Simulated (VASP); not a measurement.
Calculation: PBEsol GGA with spin-orbit coupling, VASP's PBE PAW potentials (set 64) (plane waves; VASP 6.6.1).

The input files of a VASP run:

### KPOINTS
```
Regular mesh
0
G
 5 5 3
0 0 0
```

POSCAR:
```
MnAs
11.40
  0.1631578947  -0.2825977193   0.0000000000
  0.1631578947   0.2825977193   0.0000000000
  0.0000000000   0.0000000000   0.5000000000
Mn As
2 2
Cart
  0.0000000000   0.0000000000   0.2500000000
  0.0000000000   0.0000000000   0.0000000000
  0.1631578947   0.0941994282   0.1250000000
  0.1631578947  -0.0941994282   0.3750000000
```

**INCAR**
```
SYSTEM = MnAs
PREC = Accurate
ENCUT = 300
EDIFF = 1E-6
NELM = 100
ALGO = Normal
LREAL = .FALSE.
LASPH = .TRUE.
ISMEAR = -1
SIGMA = 0.1
GGA = PS
LMAXMIX = 4
LWAVE = .FALSE.
LCHARG = .FALSE.
ISIF = 2
LSORBIT = .TRUE.
LNONCOLLINEAR = .TRUE.
MAGMOM = 0.0 0.0 3.5 0.0 0.0 3.5 0.0 0.0 0.0 0.0 0.0 0.0
GGA_COMPAT = .FALSE.
LORBIT = 11
```

POTCAR, in this order: Mn_pv As (PBE.64 set). Program: vasp_ncl.

The run wrote:

### OSZICAR
```
       N       E                     dE             d eps       ncg     rms          rms(c)
DAV:   1     0.298375038288E+03    0.29838E+03   -0.14498E+04  1200   0.103E+03
DAV:   2    -0.930613423095E+01   -0.30768E+03   -0.29274E+03  1140   0.348E+02
DAV:   3    -0.326619961747E+02   -0.23356E+02   -0.22299E+02  1232   0.105E+02
DAV:   4    -0.334473831882E+02   -0.78539E+00   -0.77750E+00  1156   0.170E+01
DAV:   5    -0.334569246162E+02   -0.95414E-02   -0.95350E-02  1176   0.223E+00    0.178E+01
DAV:   6    -0.345656629877E+02   -0.11087E+01   -0.38570E+01  1128   0.644E+01    0.233E+01
DAV:   7    -0.301695641373E+02    0.43961E+01   -0.21274E+01  1092   0.461E+01    0.575E+00
DAV:   8    -0.303096360361E+02   -0.14007E+00   -0.13978E+00  1108   0.668E+00    0.325E+00
DAV:   9    -0.303070807863E+02    0.25552E-02   -0.24514E-01  1140   0.433E+00    0.155E+00
DAV:  10    -0.303099622426E+02   -0.28815E-02   -0.69578E-02  1076   0.156E+00    0.919E-01
DAV:  11    -0.303094112289E+02    0.55101E-03   -0.33314E-02  1068   0.130E+00    0.396E-01
DAV:  12    -0.303113992629E+02   -0.19880E-02   -0.18775E-02  1056   0.794E-01    0.123E-01
DAV:  13    -0.303119720760E+02   -0.57281E-03   -0.27657E-02  1056   0.841E-01    0.965E-02
DAV:  14    -0.303115591149E+02    0.41296E-03   -0.29061E-02  1048   0.844E-01    0.792E-02
DAV:  15    -0.303113985630E+02    0.16055E-03   -0.26881E-03  1076   0.262E-01    0.570E-02
DAV:  16    -0.303112887683E+02    0.10979E-03   -0.13485E-02  1060   0.569E-01    0.482E-02
DAV:  17    -0.303113110273E+02   -0.22259E-04   -0.82064E-03  1088   0.442E-01    0.516E-02
DAV:  18    -0.303111325763E+02    0.17845E-03   -0.41483E-03  1052   0.359E-01    0.386E-02
DAV:  19    -0.303108786445E+02    0.25393E-03   -0.50180E-03  1044   0.383E-01    0.235E-02
DAV:  20    -0.303107857905E+02    0.92854E-04   -0.31754E-03  1044   0.316E-01    0.140E-02
DAV:  21    -0.303108480188E+02   -0.62228E-04   -0.28088E-03  1044   0.305E-01    0.176E-02
DAV:  22    -0.303107529829E+02    0.95036E-04   -0.18834E-03  1048   0.219E-01    0.104E-02
DAV:  23    -0.303107379163E+02    0.15067E-04   -0.87243E-04  1044   0.147E-01    0.968E-03
DAV:  24    -0.303107453615E+02   -0.74452E-05   -0.52772E-04  1048   0.127E-01    0.105E-02
DAV:  25    -0.303107200222E+02    0.25339E-04   -0.47582E-04  1040   0.126E-01    0.614E-03
DAV:  26    -0.303107130687E+02    0.69536E-05   -0.24614E-04  1052   0.954E-02    0.469E-03
DAV:  27    -0.303107188888E+02   -0.58201E-05   -0.25384E-04  1052   0.926E-02    0.580E-03
DAV:  28    -0.303107116892E+02    0.71996E-05   -0.90398E-05   996   0.551E-02    0.391E-03
DAV:  29    -0.303107077825E+02    0.39066E-05   -0.43085E-05   968   0.410E-02    0.265E-03
DAV:  30    -0.303107071673E+02    0.61526E-06   -0.32827E-05   976   0.332E-02    0.138E-03
DAV:  31    -0.303107073352E+02   -0.16793E-06   -0.14400E-05   968   0.226E-02    0.106E-03
DAV:  32    -0.303107068017E+02    0.53354E-06   -0.13837E-05   996   0.226E-02    0.143E-03
DAV:  33    -0.303107058543E+02    0.94733E-06   -0.16058E-05   968   0.243E-02    0.108E-03
DAV:  34    -0.303107065931E+02   -0.73876E-06   -0.40096E-06   960   0.118E-02
   1 F= -.30310707E+02 E0= -.30263252E+02  d E =-.949087E-01  mag=    -0.0000     0.0000     6.4335
```

### OUTCAR
```
------------------------ aborting loop because EDIFF is reached ----------------------------------------
  FORCE on cell =-STRESS in cart. coord.  units (eV):
  Direction    XX          YY          ZZ          XY          YZ          ZX
  --------------------------------------------------------------------------------------
  Total       -3.1669532     -3.1669522     -4.3972823     -0.0000003     -0.0000000      0.0000000
  in kB      -74.2781245    -74.2781013   -103.1344189     -0.0000069     -0.0000000      0.0000000
  external PRESSURE =     -83.8968816 kB  Pullay stress =       0.0000000 kB
  volume of cell :       68.31
      direct lattice vectors                 reciprocal lattice vectors
     1.860000000 -3.221614000  0.000000000     0.268817204 -0.155201709  0.000000000
     1.860000000  3.221614000  0.000000000     0.268817204  0.155201709  0.000000000
     0.000000000  0.000000000  5.700000000     0.000000000  0.000000000  0.175438596
 POSITION                                       TOTAL-FORCE (eV/Angst)
 -----------------------------------------------------------------------------------
      0.00000      0.00000      2.85000         0.000000     -0.000000      0.000000
      0.00000      0.00000      0.00000         0.000000     -0.000000      0.000000
      1.86000      1.07387      1.42500        -0.000000     -0.000000      0.000000
      1.86000     -1.07387      4.27500         0.000000      0.000000     -0.000000
 -----------------------------------------------------------------------------------
    total drift:                                0.000000     -0.000000      0.000000
  FREE ENERGIE OF THE ION-ELECTRON SYSTEM (eV)
  ---------------------------------------------------
  free  energy   TOTEN  =       -30.3107065931 eV

  energy  without entropy=      -30.2157978678  energy(sigma->0) =      -30.26325223

 total charge

# of ion       s       p       d       tot
------------------------------------------
    1        0.282   6.243   5.042  11.566
    2        0.282   6.243   5.042  11.566
    3        1.229   1.500   0.048   2.777
    4        1.229   1.500   0.048   2.777
--------------------------------------------------
tot          3.022  15.485  10.180  28.687

 magnetization (x)

# of ion       s       p       d       tot
------------------------------------------
    1       -0.000   0.000  -0.000  -0.000
    2       -0.000  -0.000   0.000   0.000
    3        0.000   0.000   0.000   0.000
    4        0.000  -0.000   0.000  -0.000
--------------------------------------------------
tot         -0.000  -0.000   0.000   0.000

 magnetization (y)

# of ion       s       p       d       tot
------------------------------------------
    1        0.000   0.000   0.000   0.000
    2       -0.000   0.000  -0.000  -0.000
    3        0.000  -0.000   0.000  -0.000
    4        0.000   0.000   0.000   0.000
--------------------------------------------------
tot         -0.000  -0.000   0.000  -0.000

 magnetization (z)

# of ion       s       p       d       tot
------------------------------------------
    1        0.035   0.027   3.171   3.233
    2        0.035   0.027   3.171   3.233
    3        0.011  -0.126   0.009  -0.107
    4        0.011  -0.126   0.009  -0.107
--------------------------------------------------
tot          0.091  -0.198   6.359   6.252

 Ion:    1  E_soc:     -0.0279955

 Ion:    2  E_soc:     -0.0279955

 Ion:    3  E_soc:     -0.0243452

 Ion:    4  E_soc:     -0.0243452
```
(Selected blocks of OUTCAR.)

File OUTCAR:
```
 val. band max:        6.4537871143   @ k =   0.0000   0.0000   0.0000

 cond. band min:       6.5331598461   @ k =   0.2000   0.2000   0.3333


 Fermi energy:         6.5317911253

 k-point     1 :       0.0000    0.0000    0.0000
  band No.  band energies     occupation
      1     -43.7127      1.00000
      2     -43.7054      1.00000
      3     -43.1559      1.00000
      4     -43.0650      1.00000
      5     -42.7963      1.00000
      6     -42.7866      1.00000
      7     -40.0673      1.00000
      8     -40.0615      1.00000
      9     -39.6823      1.00000
     10     -39.5718      1.00000
     11     -39.3615      1.00000
     12     -39.3498      1.00000
     13      -6.5456      1.00000
     14      -6.4921      1.00000
     15      -4.0967      1.00000
     16      -4.0156      1.00000
     17       0.1411      1.00000
     18       0.6132      1.00000
     19       2.3979      1.00000
     20       2.4331      1.00000
     21       3.1347      1.00000
     22       3.6652      1.00000
     23       3.6667      1.00000
     24       3.7719      1.00000
     25       3.8329      1.00000
     26       3.8741      1.00000
     27       3.9217      1.00000
     28       4.7079      1.00000
     29       4.7588      1.00000
     30       5.4909      0.99997
     31       6.0856      0.98859
     32       6.4522      0.68908
     33       6.4538      0.68569
     34       6.5970      0.34241
     35       6.6593      0.21843
     36       6.9865      0.01049
     37       7.0005      0.00913
     38       7.2707      0.00062
     39       7.2892      0.00051
     40       7.8304      0.00000
     41       7.8655      0.00000
     42       8.0306      0.00000
     43       8.1165      0.00000
     44       9.0837      0.00000
     45       9.3396      0.00000
     46       9.4807      0.00000
     47      10.3125      0.00000
     48      10.4715      0.00000
     49      10.8627      0.00000
     50      10.9421      0.00000
     51      11.5007      0.00000
...
```

At this cut-off the stress carries a Pulay error, which pulls relaxed volumes low.

The structure is a typed MnAs crystal. The cell was not relaxed at this level. The k-mesh is coarse (spacing up to 0.39 per Å, 2π included), so the numbers may not be converged in it. The run is one of a series of settings (GGA_COMPAT = .FALSE., ISPIN removed, LNONCOLLINEAR = .TRUE., LSORBIT = .TRUE., MAGMOM = 0.0 0.0 3.5 0.0 0.0 3.5 0.0 0.0 0.0 0.0 0.0 0.0, program vasp_ncl against the base run), some of them coarse on purpose.
